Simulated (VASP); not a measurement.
A 71-atom supercell of AlN (wurtzite) holds N vacancy in charge state +2. It is relaxed twice with PBE, with the total moment held at 1 and at 3 μB. The energies are then computed at these fixed geometries with HSE06 screened hybrid, VASP's PBE PAW potentials (set 64) (plane waves; VASP 6.6.1). Run with PREC = Normal, LREAL = Auto, ISYM = 0, NELECT = 281.0, EDIFF = 1E-5, 400 eV cut-off, 1×1×1 Γ-centred mesh, Gaussian smearing of 0.050 eV, potentials Al N.

The cell is charged, with a uniform compensating background. The supercell is sampled at Γ alone, which is coarse: total energies, pressure and levels can be off, energies of defects by several tenths of an eV.

### Question
Which spin state lies lower, and by how much?

### Answer
The state with 1 μB lies lower, by 4.48 eV.

The cell is a supercell with a defect, built from AlN (wurtzite). The cell's shape and the atoms' positions come from PBE relaxations.
